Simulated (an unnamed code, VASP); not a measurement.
# Cross-check of H89C3S3O52F9 between VASP and the unnamed code, part 2 of 2

Wanted: the spread between two codes on one cell, functional and k mesh. Of the first pair: The structure shown is the start of the unnamed-code relaxation below; VASP solves that cell, so the two are compared at the walk's first step.

VASP 6.6.1 and the unnamed code.

So far. Step 3 (VASP: single point, PBE with D3(BJ), start cell, pair 1): The run ends at a pressure of -0.37 GPa, with forces up to 0.43 eV/Å.

### 6. VASP: single point, PBE with D3(BJ), relaxed atoms in a fixed cell, pair 2

Level of this step: PBE with D3(BJ), spin-polarised from a ferromagnetic start; plane waves and PAW (O, S, C, F, H) (VASP).

The same cell, functional, mesh and smearing now go to VASP, with its own data sets.

File INCAR:

```
SYSTEM = H89C3S3O52F9
PREC = Accurate
ENCUT = 520
EDIFF = 1E-06
NELM = 200
ISMEAR = -1
SIGMA = 0.01
LREAL = Auto
ALGO = Normal
GGA = PE
IVDW = 12
NELECT = 493
NBANDS = 368
ISPIN = 2
MAGMOM = 0.04 0.04 0.05 0 0 0 0.03 0.04 0.02 0.03 0 0 0.05 0 0 0 0.07 0 0 0 0.01 0 0 0 0 0 0.02 0 0 0 0.01 0 0 0 0 0 0 0 0.03 0 0 0 0 0 0 0 0 0 0.01 0 0 0 -0 -0 -0 -0 0 -0 -0 -0 -0 0 0 0 -0 -0 0 -0 -0 -0 -0 -0 -0 0 -0 -0 -0 -0 -0 -0 0 -0 0 0 -0 -0 -0 -0 -0 -0 -0 -0 -0 -0 0 -0 -0 -0 -0 -0 0 0 -0 -0 -0 -0 -0 0 -0 0 -0 0 -0 -0 -0 -0 -0 0 -0 -0 -0 -0 -0 -0 -0 0 -0 -0 -0 -0 0 -0 0 0 -0 -0 0 0 -0 0 0 -0 -0 0 -0 -0 -0 -0 -0 -0 -0 -0 -0 0 -0 -0
LORBIT = 11
LWAVE = .FALSE.
LCHARG = .FALSE.
ISIF = 2
LASPH = .TRUE.
GGA_COMPAT = .FALSE.
NCORE = 4
```

File POSCAR:

```
H89C3S3O52F9
1.0
   11.8252400000      0.0000000000      0.0000000000
    0.0000000000     11.8252400000      0.0000000000
    0.0000000000      0.0000000000     11.8252400000
O S C F H
52 3 3 9 89
Direct
    0.7911800000      0.2985500000      0.5143600000
    0.8131600000      0.2363200000      0.7116300000
    0.9158400000      0.1369700000      0.5592100000
    0.2873300000      0.5383800000      0.5200200000
    0.1101900000      0.4354000000      0.5628000000
    0.2789000000      0.4097300000      0.6832200000
    0.4986900000      0.7387300000      0.2731400000
    0.3070800000      0.8216300000      0.2566400000
    0.4196100000      0.7841500000      0.0856300000
    0.1313400000      0.6650200000      0.3885400000
    0.9741500000      0.1258700000      0.2476700000
    0.7038400000      0.6637100000      0.5927400000
    0.1110200000      0.8047500000      0.1235200000
    0.2798200000      0.2181700000      0.8234900000
    0.4587900000      0.9048400000      0.5594800000
    0.7709300000      0.1755000000      0.2601600000
    0.1794100000      0.5729100000      0.1947200000
    0.8636200000      0.9213900000      0.8436000000
    0.0188200000      0.7776200000      0.7501200000
    0.6377200000      0.8171000000      0.4531300000
    0.5162900000      0.4015500000      0.7271000000
    0.3607900000      0.4459000000      0.1498700000
    0.6857100000      0.3915900000      0.2444300000
    0.8689400000      0.8726000000      0.4268100000
    0.6016600000      0.8255200000      0.9434900000
    0.5053800000      0.2246900000      0.8673800000
    0.0614800000      0.9165900000      0.5803500000
    0.6233800000      0.4664800000      0.5266600000
    0.6257300000      0.0379000000      0.8750700000
    0.3762300000      0.7120600000      0.6648000000
[... 120 atom lines left out ...]
    0.2402300000      0.2939600000      0.9358900000
    0.1722700000      0.4039800000      0.9736700000
    0.8332800000      0.1261100000      0.9903000000
    0.7101700000      0.0816000000      0.9810600000
    0.8128700000      0.6162300000      0.1966500000
    0.7569400000      0.5211700000      0.2676100000
```

File KPOINTS:

```
Automatic mesh
0
Gamma
1 1 1
0 0 0
```

The projector-augmented-wave data sets are O, S, C, F and H (PBE family, release 64).

Launch:

```console
$ mpirun -np 16 vasp_gam
```

Log:

```text
[... set-up lines as in an earlier step ...]
 entering main loop
       N       E                     dE             d eps       ncg     rms          rms(c)
DAV:   1     0.414484135317E+04    0.41448E+04   -0.27866E+05  1552   0.127E+03
DAV:   2    -0.442259116972E+03   -0.45871E+04   -0.44005E+04  1800   0.323E+02
DAV:   3    -0.843956093218E+03   -0.40170E+03   -0.39852E+03  1824   0.989E+01
DAV:   4    -0.850684035637E+03   -0.67279E+01   -0.67037E+01  1856   0.140E+01
DAV:   5    -0.850815913923E+03   -0.13188E+00   -0.13173E+00  1856   0.183E+00BRMIX: very serious problems
 the old and the new charge density differ
 old charge density:   494.00000 new  493.00000
    0.829E+01
DAV:   6    -0.780324041055E+03    0.70492E+02   -0.23196E+02  1800   0.263E+01    0.414E+01
DAV:   7    -0.780867563169E+03   -0.54352E+00   -0.38173E+01  1904   0.898E+00    0.191E+01
DAV:   8    -0.780552711481E+03    0.31485E+00   -0.24916E+01  2144   0.632E+00    0.115E+01
DAV:   9    -0.780157682104E+03    0.39503E+00   -0.89505E+00  2056   0.396E+00    0.720E+00
[...]
DAV:  51    -0.779628414789E+03    0.10504E-04   -0.79207E-05  1608   0.113E-02    0.437E-02
DAV:  52    -0.779628416412E+03   -0.16230E-05   -0.53768E-06  1440   0.461E-03    0.299E-02
DAV:  53    -0.779628417255E+03   -0.84274E-06   -0.30980E-06  1392   0.367E-03
   1 F= -.78581833E+03 E0= -.78581111E+03  d E =-.144431E-01  mag=     0.2906
```

Parts of OUTCAR (step 6):

```text
 magnetization (x)
# of ion       s       p       d       tot
------------------------------------------
    1       -0.001  -0.050   0.000  -0.050
    2       -0.000  -0.043   0.000  -0.044
    3       -0.001  -0.061   0.000  -0.062
    4       -0.000  -0.000   0.000  -0.000
    5        0.000  -0.000   0.000  -0.000
    6        0.000  -0.000   0.000  -0.000
[...]
154       -0.000  -0.000   0.000  -0.000
  155       -0.000   0.000   0.000  -0.000
  156       -0.000   0.000   0.000  -0.000
--------------------------------------------------
tot         -0.005   0.243   0.000   0.238
```

The run ends at a pressure of -0.40 GPa, with forces up to 0.44 eV/Å.

### 7. Comparison

What differs besides the data sets and the points named for the pairs above, as far as they apply: site moments are counted in spheres of each program's own size. Total energies have different zeros and are not compared.

The two programs side by side:

```csv
quantity,unnamed code,VASP,difference
total moment (μB),1.00,0.29,+0.71
moment on O17 (μB),0.07,0.15,-0.08
moment on O13 (μB),0.05,0.12,-0.07
moment on O10 (μB),0.03,0.07,-0.04
moment on O39 (μB),0.03,-0.06,+0.09
moment on O3 (μB),0.05,-0.06,+0.11
```

Forces on 8 of the 156 atoms, those with the largest forces and the largest differences (eV/Å; atoms numbered as in POSCAR):

```csv
atom,"unnamed code x, y, z","VASP x, y, z"
C56,"-0.003, -0.008, 0.007","0.329, 0.217, 0.064"
F59,"0.004, -0.003, 0.000","-0.345, 0.195, 0.140"
F61,"-0.004, 0.005, 0.001","-0.056, -0.108, -0.420"
F62,"0.000, 0.001, -0.003","-0.170, -0.346, 0.155"
F63,"0.000, -0.002, -0.001","0.419, -0.028, 0.013"
F64,"0.002, 0.000, 0.000","-0.128, 0.068, -0.388"
F65,"0.012, -0.010, -0.013","-0.047, 0.146, 0.368"
F66,"0.002, -0.013, 0.019","-0.189, 0.230, -0.265"
```

The forces differ by 88 meV/Å r.m.s., where the r.m.s. force is 0.006 eV/Å in the unnamed code and 0.088 eV/Å in VASP: the atoms lie near their places of rest in the unnamed code, so a percentage would say little (all taken over all components). VASP's last cycles still show a density residual of 3e-03, so its state may not be settled. The cell carries a charge of +1 e against a uniform background, so its pressure also hangs on how the neutralising background is counted, and in a defect's cell a gap may be the spacing between its levels.

### 8. Summary of results

| Property | Result |
| --- | --- |
| r.m.s. force difference (single point, PBE with D3(BJ), start cell, pair 1) | 88 meV/Å |
| r.m.s. force difference (single point, PBE with D3(BJ), relaxed atoms in a fixed cell, pair 2) | 88 meV/Å |

In words: The r.m.s. force difference is 88 meV/Å (single point, PBE with D3(BJ), start cell, pair 1), beyond the 12 meV/Å picked in this series as the mark of a large difference. What causes the difference of the single point, PBE with D3(BJ), start cell, pair 1 pair stays open here. What causes the difference of the single point, PBE with D3(BJ), relaxed atoms in a fixed cell, pair 2 pair stays open here. How closely two codes agree says nothing of how well the functional describes the real material.

[Lines on the potential files, build, host, timing and source positions are cut from VASP's logs without a mark.]

[Logs are printed without paths, hosts, clocks, repeated set-up lines and the standing remarks that a program may print on its own settings, such as how far it seeks lower states.]

[Hosts, paths, dates, database ids (printed as entryN), source tags and the programs' standing remarks are cut or masked in the printed files.]

[VASP runs that did not converge can be left out without a line of their own.]
